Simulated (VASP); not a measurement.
An input for Quantum ESPRESSO's pw.x (written as the equivalent of a VASP run, and not itself run):

```
&CONTROL
  calculation = 'scf'
  pseudo_dir = './pseudo'
  outdir = './out'
  tprnfor = .true.
  tstress = .true.
/
&SYSTEM
  ibrav = 0
  nat = 3
  ntyp = 2
  ecutwfc = 76
  occupations = 'smearing'
  smearing = 'methfessel-paxton'
  degauss = 0.00735
  input_dft = 'pbe'
/
&ELECTRONS
  conv_thr = 7.3e-08
  electron_maxstep = 100
/
ATOMIC_SPECIES
  Al 26.982 Al.upf
  B 10.810 B.upf
CELL_PARAMETERS angstrom
     1.5351000   -2.6588710    0.0000000
     1.5351000    2.6588710    0.0000000
     0.0000000    0.0000000    3.3252000
ATOMIC_POSITIONS crystal
  Al   0.0000000  0.0000000  0.0000000
  B    0.3333330  0.6666670  0.5000000
  B    0.6666670  0.3333330  0.5000000
K_POINTS automatic
  10 10 8 0 0 0
```

Problem. Write the VASP files for the same calculation (PBE).

Solution. One answer among several that fit: 
**KPOINTS**
```
Automatic mesh
0
Gamma
10 10 8
0 0 0
```

### INCAR
```
SYSTEM = AlB2
PREC = Accurate; ENCUT = 250; LREAL = F
LASPH = T
EDIFF = 1E-6; NELM = 100; ALGO = Normal
ISMEAR = 1; SIGMA = 0.1
GGA = PE
ISIF = 2
LWAVE = F; LCHARG = F
```

File POSCAR:
```
AlB2
1.0
  1.5351000000  -2.6588710000   0.0000000000
  1.5351000000   2.6588710000   0.0000000000
  0.0000000000   0.0000000000   3.3252000000
Al B
1 2
Cartesian
  0.0000000000   0.0000000000   0.0000000000
  1.5351000000   0.8862921059   1.6626000000
  1.5351000000  -0.8862921059   1.6626000000
```

POTCAR, in this order: Al B (PBE.64 set). Program: vasp_std.

The two are equivalent in intent, not identical: the potentials are each code's own (VASP's PAW set, PseudoDojo norm-conserving files in pw.x), so ENCUT and ecutwfc are chosen apart and not converted; conv_thr bounds pw.x's estimated SCF error, while EDIFF bounds the energy change between steps.

The compound is AlB2 in the AlB2 type structure. The cell was not relaxed at this level. The run is one of a series of settings (ENCUT = 250 against the base run), some of them coarse on purpose.
